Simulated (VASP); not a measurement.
# SbAs (zincblende type) (F-43m) in VASP: a series of runs

The runs below take SbAs (zincblende type) through single point, with LDA, PBEsol, PBE, r2SCAN.

All numbers are computed with VASP 6.6.1; they aren't measurements. Logs are shortened: lines on timing, memory, paths and dates and some standing lists are left out, and cuts for length are marked.

### 1 The cell of the first run

Symmetry: F-43m, No. 216, cubic system. Conventional cell: a = 6.550 Å, b = 6.550 Å, c = 6.550 Å, α = 90.00°, β = 90.00°, γ = 90.00°. As (site symmetry -43m) has 4 Sb at 2.84 Å within 3.7 Å. Sb (site symmetry -43m) has 4 As at 2.84 Å within 3.7 Å.

### 2 Single point, LDA

INCAR

```
SYSTEM = SbAs
ALGO = Normal
EDIFF = 1E-6
ENCUT = 500
GGA_COMPAT = .FALSE.
ISIF = 2
ISMEAR = -1
LASPH = .TRUE.
LCHARG = .FALSE.
LREAL = .FALSE.
LWAVE = .FALSE.
NBANDS = 12
NELM = 120
PREC = Accurate
SIGMA = 0.05
```

KPOINTS

```
k-points
0
G
  9 9 9
  0 0 0
```

POSCAR

```
SbAs
1.0
    0.0000000000      3.2749750562      3.2749750562
    3.2749750562      0.0000000000      3.2749750562
    3.2749750562      3.2749750562      0.0000000000
As Sb
1 1
Direct
    0.0000000000      0.0000000000      0.0000000000
    0.2500000000      0.2500000000      0.2500000000
```

Potentials or basis: VASP PAW LDA potentials, release 64 (As, Sb).

Command:

```
> cat potpaw_LDA.64/As/POTCAR potpaw_LDA.64/Sb/POTCAR > POTCAR
> mpirun -np 1 vasp_std > vasp.out
```

OUTCAR:

```text
SYSTEM = SbAs
   EDIFF = 1E-6
   ENCUT = 500
   ISIF = 2
   ISMEAR = -1
   LASPH = .TRUE.
   LREAL = .FALSE.
   NELM = 120
   PREC = Accurate

 ion  position               nearest neighbor table
   1  0.000  0.000  0.000-   2 2.84   2 2.84   2 2.84   2 2.84
   2  0.250  0.250  0.250-   1 2.84   1 2.84   1 2.84   1 2.84

  LATTYP: Found a face centered cubic cell.
 ALAT       =     6.5499501124

  Lattice vectors:

 A1 = (   0.0000000000,   3.2749750562,   3.2749750562)
 A2 = (   3.2749750562,   0.0000000000,   3.2749750562)
 A3 = (   3.2749750562,   3.2749750562,   0.0000000000)

Analysis of symmetry for initial positions (statically):
=====================================================================
 Subroutine PRICEL returns:
 Original cell was already a primitive cell.

 Routine SETGRP: Setting up the symmetry group for a
 face centered cubic supercell.

 Subroutine GETGRP returns: Found 24 space group operations
 (whereof 24 operations were pure point group operations)
 out of a pool of 48 trial point group operations.

The static configuration has the point symmetry T_d .

Analysis of symmetry for dynamics (positions and initial velocities):
=====================================================================
 Subroutine PRICEL returns:
 Original cell was already a primitive cell.

 Routine SETGRP: Setting up the symmetry group for a
 face centered cubic supercell.

 Subroutine GETGRP returns: Found 24 space group operations
 (whereof 24 operations were pure point group operations)
 out of a pool of 48 trial point group operations.

The dynamic configuration has the point symmetry T_d .

 Subroutine INISYM returns: Found 24 space group operations
 (whereof 24 operations are pure point group operations),
 and found     1 'primitive' translations

----------------------------------------------------------------------------------------

                                     Primitive cell

  volume of cell :      70.2512

  direct lattice vectors                    reciprocal lattice vectors
     0.000000000  3.274975056  3.274975056    -0.152672919  0.152672919  0.152672919
     3.274975056  0.000000000  3.274975056     0.152672919 -0.152672919  0.152672919
     3.274975056  3.274975056  0.000000000     0.152672919  0.152672919 -0.152672919

  length of vectors
     4.631514141  4.631514141  4.631514141     0.264437252  0.264437252  0.264437252

  position of ions in fractional coordinates (direct lattice)
     0.000000000  0.000000000  0.000000000
     0.250000000  0.250000000  0.250000000

  ion indices of the primitive-cell ions
   primitive index   ion index
[... 86 lines left out ...]
   NUPDOWN=      -1.0000    fix difference up-down
   EMIN   =  10.00;   EMAX   =-10.00  energy-range for DOS
   EFERMI =   0.00;   METHOD = LEGACY
   ISMEAR =    -1;   SIGMA  =   0.05  broadening in eV -4-tet -1-fermi 0-gaus
   EFERMI_NEDOS =   21; number of points for ismear=-14 and -15
   IALGO  =     38    algorithm
   IMIX   =      4    mixing-type and parameters
     AMIX     =   0.40;   BMIX     =  1.00
     AMIX_MAG =   1.60;   BMIX_MAG =  1.00
  volume/ion in A,a.u.               =      35.13       237.04
  Fermi-wavevector in a.u.,A,eV,Ry     =   0.854785  1.615309  9.941195  0.730657
  Thomas-Fermi vector in A             =   1.971434
   LORBIT       =      0    0 simple, 1 ext, 2 COOP (PROOUT), +10 PAW based schemes
   GGA     = CA    functional components
   LHFCALC =     F    Hartree Fock is set to
   AEXX    =    0.0000 exact exchange contribution
   IVDW    =     0    specifies the selected vdW correction
   LEPSILON=     F    determine dielectric tensor
   LRPA    =     F    only Hartree local field effects (RPA)
 non-spin polarized calculation
  energy-cutoff  :      500.00
  volume of cell :       70.25
 maximum number of plane-waves:      1807
 NGX is ok and might be reduce to    36
   NGX = 17   NGY = 17   NGZ = 17

 number of electron      10.0000000 magnetization

 number of electron       9.9999999 magnetization

 Free energy of the ion-electron system (eV)
  ---------------------------------------------------
  ext. energy  EPLUGINS =         0.00000000
  ---------------------------------------------------
  free energy    TOTEN  =        -9.37364122 eV

  energy without entropy =       -9.35885527  energy(sigma->0) =       -9.36624825

 E-fermi :   3.3544     XC(G=0):  -8.4833

 val. band max:        3.3493327776   @ k =  -0.4444   0.4444   0.0000
 cond. band min:       3.3806664598   @ k =   0.4444   0.3333   0.0000
 fundamental gap:      0.0313336822
 Fermi energy:         3.3544244807

 k-point     1 :       0.0000    0.0000    0.0000
  band No.  band energies     occupation
      1      -9.1180      2.00000
      2      -2.3560      2.00000
      3       1.5538      2.00000
      4       1.5538      2.00000
      5       1.5538      2.00000
      6       4.0878      0.00000
      7       4.0878      0.00000
      8       4.0878      0.00000
      9       7.6850      0.00000
     10      10.5038      0.00000
     11      10.5038      0.00000
     12      11.7690      0.00000
[... 331 lines left out ...]
 k-point    24 :       0.4444    0.4444    0.0000
  band No.  band energies     occupation
      1      -7.4632      2.00000
      2      -5.8245      2.00000
      3      -0.1726      2.00000
      4      -0.1726      2.00000
      5       2.7561      1.99999
      6       3.0107      1.99793
      7       7.7756      0.00000
      8       7.7756      0.00000
      9       9.2174      0.00000
     10      10.7746      0.00000
     11      12.7377      0.00000
     12      12.7381      0.00000

 [... further k-points ...]

------------------------ aborting loop because EDIFF is reached ----------------------------------------

  FORCE on cell =-STRESS in cart. coord.  units (eV):
  Direction    XX          YY          ZZ          XY          YZ          ZX
  --------------------------------------------------------------------------------------
  -------------------------------------------------------------------------------------
  Total       -1.2080649     -1.2080649     -1.2080649      0.0000000      0.0000000     -0.0000000
  in kB      -27.5516036    -27.5516036    -27.5516036      0.0000000      0.0000000     -0.0000000
  external PRESSURE =     -27.5516036 kB  Pullay stress =       0.0000000 kB

 VOLUME and BASIS-vectors are now :
 -----------------------------------------------------------------------------
  energy-cutoff  :      500.00
  volume of cell :       70.25
      direct lattice vectors                 reciprocal lattice vectors
     0.000000000  3.274975056  3.274975056    -0.152672919  0.152672919  0.152672919
     3.274975056  0.000000000  3.274975056     0.152672919 -0.152672919  0.152672919
     3.274975056  3.274975056  0.000000000     0.152672919  0.152672919 -0.152672919

 POSITION                                       TOTAL-FORCE (eV/Angst)
 -----------------------------------------------------------------------------------
      0.00000      0.00000      0.00000         0.000000     -0.000000      0.000000
      1.63749      1.63749      1.63749        -0.000000      0.000000     -0.000000
 -----------------------------------------------------------------------------------
    total drift:                                0.000000      0.000000      0.000000

  FREE ENERGIE OF THE ION-ELECTRON SYSTEM (eV)
  ---------------------------------------------------
  free  energy   TOTEN  =        -9.3736412222 eV

  energy  without entropy=       -9.3588552702  energy(sigma->0) =       -9.36624825
```

Wall time 40 s (1 thread of Intel Xeon 8259CL, shared host); peak memory 0.19 GiB.

What came out:

- Free energy: -9.3736 eV
- Pressure: -2.8 GPa
- Band gap on the k mesh: zero (bands 5 and 6 overlap by 0.87 eV)

Caveat: spin-orbit coupling is left out, which moves the levels of the heavy elements.

### 3 Single point, PBEsol

INCAR

```
PREC = Accurate
ENCUT = 500
EDIFF = 1E-6
ISMEAR = -1
SIGMA = 0.05
LREAL = F
LASPH = T
NELM = 120
ALGO = Normal
ISIF = 2
LWAVE = F
LCHARG = F
GGA = PS
NBANDS = 12
GGA_COMPAT = F
```

KPOINTS

```
regular mesh
0
Gamma
  9 9 9
```

POSCAR is that of step 2.

Potentials or basis: VASP PAW PBE potentials, release 64 (As, Sb).

Command:

```
> cat potpaw_PBE.64/As/POTCAR potpaw_PBE.64/Sb/POTCAR > POTCAR
> mpirun -np 1 vasp_std > vasp.out
```

It took 42 s on 1 thread of Intel Xeon 8259CL, shared host; peak memory 0.21 GiB.

The run converged. Its results:

```yaml
Free_energy: -8.8985 eV
Pressure: -1.8 GPa
Band_gap_on_the_k_mesh: zero (bands 5 and 6 overlap by 0.89 eV)
```

Levels at points of the mesh, in eV from the Fermi level:
| k point | band 1 | band 2 | band 3 | band 4 | band 5 | band 6 | band 7 | band 8 | band 9 | band 10 |
| --- | --- | --- | --- | --- | --- | --- | --- | --- | --- | --- |
| (0.00, 0.00, 0.00) | -12.48 | -5.65 | -1.83 | -1.83 | -1.83 | 0.73 | 0.73 | 0.73 | 4.34 | 7.15 |

Caveat: the PAW data sets were made with another functional, which shifts forces and pressure a little; spin-orbit coupling is left out, which moves the levels of the heavy elements.

### 4 Single point, PBE

INCAR

```
SYSTEM = SbAs
PREC = Accurate
ENCUT = 500
EDIFF = 1E-6
ISMEAR = -1
SIGMA = 0.05
LREAL = .FALSE.
LASPH = .TRUE.
NELM = 120
ALGO = Normal
ISIF = 2
LWAVE = .FALSE.
LCHARG = .FALSE.
GGA = PE
NBANDS = 12
GGA_COMPAT = .FALSE.
```

KPOINTS

```
regular mesh
0
G
  9 9 9
  0 0 0
```

POSCAR is that of step 3.

Command:

```
> cat potpaw_PBE.64/As/POTCAR potpaw_PBE.64/Sb/POTCAR > POTCAR
> mpirun -np 1 vasp_std > vasp.out
```

Run time: 46 s. Hardware: 1 thread of Intel Xeon 8259CL, shared host; peak memory 0.21 GiB.

Results (log left out):

* Free energy: -8.2230 eV
* Pressure: 0.0 GPa
* Band gap on the k mesh: zero (bands 5 and 6 overlap by 0.86 eV)

Levels at points of the mesh, in eV from the Fermi level:
```tsv
k point	band 1	band 2	band 3	band 4	band 5	band 6	band 7	band 8	band 9	band 10
(0.00, 0.00, 0.00)	-12.50	-5.66	-1.86	-1.86	-1.86	0.71	0.71	0.71	4.47	7.13
```

Caveat: spin-orbit coupling is left out, which moves the levels of the heavy elements.

### 5 Single point, r2SCAN

POSCAR is that of step 4.

INCAR.step1

```
SYSTEM = SbAs
  ALGO = Normal
  EDIFF = 1E-5
  ENCUT = 550
  GGA = PE
  GGA_COMPAT = .FALSE.
  ISMEAR = -1
  LASPH = .TRUE.
  LCHARG = .FALSE.
  LREAL = .FALSE.
  LWAVE = .TRUE.
  NBANDS = 12
  NELM = 120
  PREC = Accurate
  SIGMA = 0.05
```

INCAR.step2

```
SYSTEM = SbAs
  ALGO = Normal
  EDIFF = 1E-6
  ENCUT = 550
  GGA_COMPAT = .FALSE.
  ISIF = 2
  ISMEAR = -1
  ISTART = 1
  LASPH = .TRUE.
  LCHARG = .TRUE.
  LELF = .TRUE.
  LMIXTAU = .TRUE.
  LREAL = .FALSE.
  LVHAR = .TRUE.
  LWAVE = .FALSE.
  METAGGA = R2SCAN
  NBANDS = 12
  NELM = 120
  PREC = Accurate
  SIGMA = 0.05
```

KPOINTS

```
k-points
0
G
  9 9 9
  0 0 0
```

Command:

```
> cat potpaw_PBE.64/As/POTCAR potpaw_PBE.64/Sb/POTCAR > POTCAR
> cp INCAR.step1 INCAR
> mpirun -np 1 vasp_std > vasp.out
> cp INCAR.step2 INCAR
> mpirun -np 1 vasp_std > vasp.out
```

Run time: 3.1 min. Hardware: 1 thread of Intel Xeon 8259CL, shared host; peak memory 0.23 GiB.

The run converged. Its results:

```yaml
Free_energy: -39.6484 eV
Pressure: -0.9 GPa
Band_gap_on_the_k_mesh: zero (bands 5 and 6 overlap by 0.90 eV)
```

Levels at points of the mesh, in eV from the Fermi level:
| k point | band 3 | band 4 | band 5 | band 6 | band 7 | band 8 |
| --- | --- | --- | --- | --- | --- | --- |
| (0.00, 0.00, 0.00) | -2.08 | -2.08 | -2.08 | 0.67 | 0.67 | 0.67 |

Caveat: the PAW data sets were made with another functional, which shifts forces and pressure a little; spin-orbit coupling is left out, which moves the levels of the heavy elements.

[end of part 1 of 2]

The gap in the log of VASP goes by the Fermi energy; the results here count the filled bands.